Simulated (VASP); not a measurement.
A convergence study with VASP on KCl (space group no. 225 when undisturbed): a few settings are varied, all else stays as given below, so the limit is that of these other settings. One atom is moved off its site, so that forces are finite.

```
KCl
1.0
    0.00000     3.13557     3.13557
    3.13557     0.00000     3.13557
    3.13557     3.13557     0.00000
K Cl
1 1
Direct
  0.00797   0.00797   0.99203
  0.50000   0.50000   0.50000
```

All values below come from PBE GGA, VASP's PBE PAW potentials (set 64) (plane waves; VASP). The last row used: 300 eV cut-off, 7×7×7 Γ-centred mesh, Fermi-Dirac smearing of 0.020 eV, potentials K_sv Cl.

Gaps are read on the run's mesh, which can miss a band edge.

```json
[
 {"setting": "EDIFF = 1E-01", "E (eV/atom)": "-3.3905", "pressure (GPa)": "1.18", "gap on the mesh (eV)": "5.101", "irreducible k-points": "40"},
 {"setting": "EDIFF = 1E-02", "E (eV/atom)": "-3.3979", "pressure (GPa)": "0.83", "gap on the mesh (eV)": "5.192", "irreducible k-points": "40"},
 {"setting": "EDIFF = 1E-03", "E (eV/atom)": "-3.3979", "pressure (GPa)": "___", "gap on the mesh (eV)": "5.192", "irreducible k-points": "40"},
 {"setting": "EDIFF = 1E-04", "E (eV/atom)": "-3.3983", "pressure (GPa)": "___", "gap on the mesh (eV)": "5.221", "irreducible k-points": "40"},
 {"setting": "EDIFF = 1E-05", "E (eV/atom)": "-3.3983", "pressure (GPa)": "0.72", "gap on the mesh (eV)": "5.221", "irreducible k-points": "40"},
 {"setting": "EDIFF = 1E-06", "E (eV/atom)": "-3.3983", "pressure (GPa)": "0.72", "gap on the mesh (eV)": "5.223", "irreducible k-points": "40"},
 {"setting": "EDIFF = 1E-07", "E (eV/atom)": "-3.3983", "pressure (GPa)": "0.72", "gap on the mesh (eV)": "5.223", "irreducible k-points": "40"},
 {"setting": "EDIFF = 1E-08", "E (eV/atom)": "-3.3983", "pressure (GPa)": "0.72", "gap on the mesh (eV)": "5.223", "irreducible k-points": "40"},
 {"setting": "EDIFF = 1E-10", "E (eV/atom)": "-3.3983", "pressure (GPa)": "0.72", "gap on the mesh (eV)": "5.223", "irreducible k-points": "40"},
 {"setting": "EDIFF = 1E-12", "E (eV/atom)": "-3.3983", "pressure (GPa)": "0.72", "gap on the mesh (eV)": "5.223", "irreducible k-points": "40"}
]
```

Problem. What belongs in the gaps?

Solution. 
- EDIFF = 1E-04, pressure (GPa): 0.71
- EDIFF = 1E-03, pressure (GPa): 0.82

Left out are rungs that failed or repeat a setting and relaxations that didn't move; long series are thinned to 24 rows.

The structure is a typed KCl crystal (space group no. 225). The cell was not relaxed at this level, it is distorted from the ideal structure.
